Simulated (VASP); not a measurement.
Output of a VASP run:

**OUTCAR**
```
 ion  position               nearest neighbor table
   1  0.348  0.348  0.316-   4 2.68   3 2.70   3 2.70   2 2.74   2 2.74   2 2.77
   2  0.650  0.650  0.345-   1 2.74   1 2.74   3 2.76   3 2.76   1 2.77   3 2.80   5 2.81   4 2.81
                             4 2.81
   3  0.953  0.953  0.378-   1 2.70   1 2.70   2 2.76   2 2.76   4 2.79   2 2.80   5 2.82   5 2.82
                             4 2.82   4 2.82   6 2.86
   4  0.251  0.251  0.415-   1 2.68   7 2.78   5 2.78   6 2.79   6 2.79   5 2.79   5 2.79   3 2.79
                             2 2.81   2 2.81   3 2.82   3 2.82
   5  0.550  0.550  0.449-   4 2.78   7 2.79   7 2.79   4 2.79   4 2.79   6 2.79   6 2.79   6 2.79
                             8 2.80   2 2.81   3 2.82   3 2.82
   6  0.850  0.850  0.483-   9 2.78   7 2.78   7 2.78   7 2.78   8 2.79   8 2.79   4 2.79   4 2.79
                             5 2.79   5 2.79   5 2.79   3 2.86
   7  0.150  0.150  0.517-   4 2.78   6 2.78   6 2.78   6 2.78   5 2.79   5 2.79   9 2.79   9 2.79
                             8 2.79   8 2.79   8 2.79  10 2.86
   8  0.450  0.450  0.551-   9 2.78   6 2.79   6 2.79   9 2.79   9 2.79   7 2.79   7 2.79   7 2.79
                             5 2.80  11 2.81  10 2.82  10 2.82
   9  0.749  0.749  0.585-  12 2.68   6 2.78   8 2.78   7 2.79   7 2.79   8 2.79   8 2.79  10 2.79
                            11 2.81  11 2.81  10 2.82  10 2.82
  10  0.047  0.047  0.622-  12 2.70  12 2.70  11 2.76  11 2.76   9 2.79  11 2.80   8 2.82   8 2.82
                             9 2.82   9 2.82   7 2.86
  11  0.350  0.350  0.655-  12 2.74  12 2.74  10 2.76  10 2.76  12 2.77  10 2.80   8 2.81   9 2.81
                             9 2.81
  12  0.652  0.652  0.684-   9 2.68  10 2.70  10 2.70  11 2.74  11 2.74  11 2.77
  LATTYP: Found a base centered orthorhombic cell.
 ALAT       =     3.9431227708
 B/A-ratio  =     2.2360680825
 C/A-ratio  =     6.5393223879
 Subroutine PRICEL returns:
 Original cell was already a primitive cell.
 Subroutine GETGRP returns: Found  4 space group operations
The static configuration has the point symmetry C_2h.
The dynamic configuration has the point symmetry C_2h.
 Subroutine INISYM returns: Found  4 space group operations
 Subroutine IBZKPT returns following result:
 Found     21 irreducible k-points:

 Following reciprocal coordinates:
            Coordinates               Weight
  0.000000  0.000000  0.000000      1.000000
  0.125000  0.000000  0.000000      4.000000
  0.250000  0.000000  0.000000      4.000000
  0.375000 -0.000000  0.000000      4.000000
  0.500000  0.000000  0.000000      2.000000
  0.125000  0.125000  0.000000      2.000000
  0.250000  0.125000  0.000000      4.000000
  0.375000  0.125000  0.000000      4.000000
  0.500000  0.125000  0.000000      4.000000
 -0.375000  0.125000  0.000000      4.000000
 -0.250000  0.125000  0.000000      4.000000
 -0.125000  0.125000  0.000000      2.000000
  0.250000  0.250000  0.000000      2.000000
  0.375000  0.250000  0.000000      4.000000
  0.500000  0.250000  0.000000      4.000000
 -0.375000  0.250000  0.000000      4.000000
 -0.250000  0.250000  0.000000      2.000000
  0.375000  0.375000  0.000000      2.000000
  0.500000  0.375000  0.000000      4.000000
 -0.375000  0.375000  0.000000      2.000000
  0.500000  0.500000  0.000000      1.000000
   k-points           NKPTS =     21   k-points in BZ     NKDIM =     21   number of bands    NBANDS=     72
   number of dos      NEDOS =    301   number of ions     NIONS =     12
   total plane-waves  NPLWV =  72576
   dimension x,y,z NGX =    24 NGY =   24 NGZ =  126
   dimension x,y,z NGXF=    48 NGYF=   48 NGZF=  252
   ions per type =              12
   PREC   = normal    normal or accurate (medium, high low for compatibility)
   ISTART =      0    job   : 0-new  1-cont  2-samecut
   ICHARG =      2    charge: 1-file 2-atom 10-const
   ISPIN  =      1    spin polarized calculation?
   LNONCOLLINEAR =      F non collinear calculations
   LSORBIT =      F    spin-orbit coupling
   INIWAV =      1    electr: 0-lowe 1-rand  2-diag
   ENCUT  =  400.0 eV  29.40 Ry    5.42 a.u.   7.88  7.88 42.05*2*pi/ulx,y,z
   NELM   =    100;   NELMIN=  4; NELMDL= -5     # of ELM steps
   EDIFF  = 0.1E-04   stopping-criterion for ELM
   LREAL  =      F    real-space projection
   NLSPLINE    = F    spline interpolate recip. space projectors
   LMAXMIX     =    4 max onsite mixed and CHGCAR
   VOSKOWN=      0    Vosko Wilk Nusair interpolation
   EDIFFG = -.3E-01   stopping-criterion for IOM
...
```

File OSZICAR:
```
...
DAV:   8    -0.590513173293E+02    0.81771E-05   -0.25304E-05  1792   0.343E-02
   4 F= -.59051317E+02 E0= -.59050694E+02  d E =-.181640E-02
       N       E                     dE             d eps       ncg     rms          rms(c)
DAV:   1    -0.590489542021E+02    0.23713E-02   -0.29874E+00  3024   0.543E+00    0.259E-01
DAV:   2    -0.590617591942E+02   -0.12805E-01   -0.81831E-02  3152   0.144E+00    0.106E+00
DAV:   3    -0.590529353386E+02    0.88239E-02   -0.44137E-02  3240   0.120E+00    0.288E-01
DAV:   4    -0.590524369257E+02    0.49841E-03   -0.43382E-03  3192   0.417E-01    0.124E-01
DAV:   5    -0.590523240267E+02    0.11290E-03   -0.61604E-04  3304   0.181E-01    0.866E-02
DAV:   6    -0.590523434120E+02   -0.19385E-04   -0.55274E-04  3240   0.164E-01    0.910E-02
DAV:   7    -0.590522934950E+02    0.49917E-04   -0.40811E-04  3200   0.131E-01    0.377E-02
DAV:   8    -0.590522780400E+02    0.15455E-04   -0.53865E-05  2584   0.482E-02    0.120E-02
DAV:   9    -0.590522780940E+02   -0.53988E-07   -0.97028E-06  1776   0.177E-02
   5 F= -.59052278E+02 E0= -.59051699E+02  d E =-.277717E-02
       N       E                     dE             d eps       ncg     rms          rms(c)
DAV:   1    -0.590521480353E+02    0.13000E-03   -0.69415E-01  3024   0.269E+00    0.110E-01
DAV:   2    -0.590545993838E+02   -0.24513E-02   -0.16588E-02  3184   0.612E-01    0.453E-01
DAV:   3    -0.590530196844E+02    0.15797E-02   -0.84549E-03  3240   0.511E-01    0.111E-01
DAV:   4    -0.590529904804E+02    0.29204E-04   -0.46041E-04  3216   0.130E-01    0.670E-02
DAV:   5    -0.590529606530E+02    0.29827E-04   -0.12884E-04  3152   0.917E-02    0.457E-02
DAV:   6    -0.590529619478E+02   -0.12948E-05   -0.18083E-04  3168   0.712E-02    0.414E-02
DAV:   7    -0.590529513470E+02    0.10601E-04   -0.54158E-05  2488   0.586E-02    0.240E-02
DAV:   8    -0.590529483402E+02    0.30068E-05   -0.17228E-05  1792   0.246E-02
   6 F= -.59052948E+02 E0= -.59052384E+02  d E =-.670246E-03
       N       E                     dE             d eps       ncg     rms          rms(c)
DAV:   1    -0.590526814770E+02    0.26987E-03   -0.32809E-01  3024   0.185E+00    0.766E-02
DAV:   2    -0.590537936731E+02   -0.11122E-02   -0.76970E-03  3184   0.413E-01    0.303E-01
DAV:   3    -0.590530992004E+02    0.69447E-03   -0.39599E-03  3248   0.348E-01    0.811E-02
DAV:   4    -0.590530834078E+02    0.15793E-04   -0.22481E-04  3176   0.908E-02    0.475E-02
DAV:   5    -0.590530684281E+02    0.14980E-04   -0.62065E-05  2560   0.648E-02    0.319E-02
DAV:   6    -0.590530699009E+02   -0.14729E-05   -0.84492E-05  2840   0.484E-02
   7 F= -.59053070E+02 E0= -.59052525E+02  d E =-.791807E-03
       N       E                     dE             d eps       ncg     rms          rms(c)
DAV:   1    -0.590527727886E+02    0.29564E-03   -0.57906E-01  3024   0.247E+00    0.896E-02
DAV:   2    -0.590537667569E+02   -0.99397E-03   -0.91325E-03  3128   0.426E-01    0.189E-01
DAV:   3    -0.590536552705E+02    0.11149E-03   -0.33336E-03  3264   0.309E-01    0.164E-01
DAV:   4    -0.590534844257E+02    0.17084E-03   -0.52448E-04  3264   0.134E-01    0.604E-02
DAV:   5    -0.590534653141E+02    0.19112E-04   -0.97912E-05  3088   0.726E-02    0.494E-02
DAV:   6    -0.590534524594E+02    0.12855E-04   -0.16917E-04  3192   0.610E-02    0.248E-02
DAV:   7    -0.590534493526E+02    0.31068E-05   -0.21942E-05  1776   0.377E-02
   8 F= -.59053449E+02 E0= -.59052940E+02  d E =-.379452E-03
```

**OUTCAR**
```
------------------------ aborting loop because EDIFF is reached ----------------------------------------
  FORCE on cell =-STRESS in cart. coord.  units (eV):
  Direction    XX          YY          ZZ          XY          YZ          ZX
  --------------------------------------------------------------------------------------
  Total       -4.7288270     -4.1206415     -0.7747040     -0.3399857     -0.0195388     -0.0436895
  in kB      -16.9026710    -14.7287788     -2.7690942     -1.2152414     -0.0698392     -0.1561633
  external PRESSURE =     -11.4668480 kB  Pullay stress =       0.0000000 kB
  volume of cell :      448.24
      direct lattice vectors                 reciprocal lattice vectors
     4.829319674  0.000000000  0.000000000     0.207068504 -0.185207713  0.000000000
     3.219546450  3.599562105  0.000000000     0.000000000  0.277811570  0.000000000
     0.000000000  0.000000000 25.785351014     0.000000000  0.000000000  0.038781710
 POSITION                                       TOTAL-FORCE (eV/Angst)
 -----------------------------------------------------------------------------------
      2.77946      1.24301      8.18451        -0.004329     -0.001936     -0.007659
      5.22990      2.33888      8.91462         0.015337      0.006859      0.011474
      7.68743      3.43792      9.76125        -0.008661     -0.003873      0.017563
      2.02120      0.90391     10.72483         0.001445      0.000646      0.001503
      4.42794      1.98023     11.56924         0.001789      0.000800      0.004720
      6.84759      3.06234     12.45510        -0.000563     -0.000252     -0.001960
      1.20127      0.53723     13.33025         0.000563      0.000252      0.001960
      3.62093      1.61933     14.21611        -0.001789     -0.000800     -0.004720
      6.02767      2.69565     15.06052        -0.001445     -0.000646     -0.001503
      0.36144      0.16164     16.02410         0.008661      0.003873     -0.017563
      2.81896      1.26068     16.87073        -0.015337     -0.006859     -0.011474
      5.26941      2.35655     17.60084         0.004329      0.001936      0.007659
 -----------------------------------------------------------------------------------
    total drift:                                0.000000      0.000000      0.000000
  FREE ENERGIE OF THE ION-ELECTRON SYSTEM (eV)
  ---------------------------------------------------
  free  energy   TOTEN  =       -59.0534493526 eV

  energy  without entropy=      -59.0519200314  energy(sigma->0) =      -59.05293958

 reached required accuracy - stopping structural energy minimisation
```
(Selected blocks of OUTCAR.)

POSCAR:
```
Pd(210) slab
1
    4.8293196743    -0.0000000000    -0.0000000000
    3.2195464495     3.5995621054     0.0000000000
    0.0000000000     0.0000000000    25.7853510135
Pd
12
Direct
  0.3477517864   0.3477517864   0.3160392422
  0.6497441072   0.6497441072   0.3452280469
  0.9528227099   0.9528227099   0.3779810317
  0.2507750863   0.2507750863   0.4146780970
  0.5498731351   0.5498731351   0.4485474414
  0.8499096176   0.8499096176   0.4832543625
  0.1500903824   0.1500903824   0.5167456375
  0.4501268649   0.4501268649   0.5514525586
  0.7492249137   0.7492249137   0.5853219030
  0.0471772901   0.0471772901   0.6220189683
  0.3502558928   0.3502558928   0.6547719531
  0.6522482136   0.6522482136   0.6839607578
```

**Question.** Reconstruct the remaining input files.

**Answer.** This is not unique; one that fits is the input of the run itself, PBE GGA, plane waves, VASP's PBE PAW potentials (set 64).

KPOINTS:
```
Automatic mesh
0
Gamma
  8 8 1
```

INCAR:
```
SYSTEM = Pd(210) slab
PREC = Normal
ENCUT = 400
EDIFF = 1E-5
NELM = 100
ALGO = Normal
LREAL = .FALSE.
LASPH = .TRUE.
ISMEAR = 1
SIGMA = 0.1
GGA = PE
LMAXMIX = 4
LWAVE = .TRUE.
LCHARG = .FALSE.
NELMIN = 4
LDIPOL = .TRUE.
IDIPOL = 3
DIPOL = 0.5 0.5 0.5
IBRION = 2
ISIF = 2
NSW = 120
EDIFFG = -0.03
```

POTCAR, in this order: Pd (PBE.64 set). Program: vasp_std.

The cell is a thin slab with vacuum, built from Pd (fcc): (210) face.
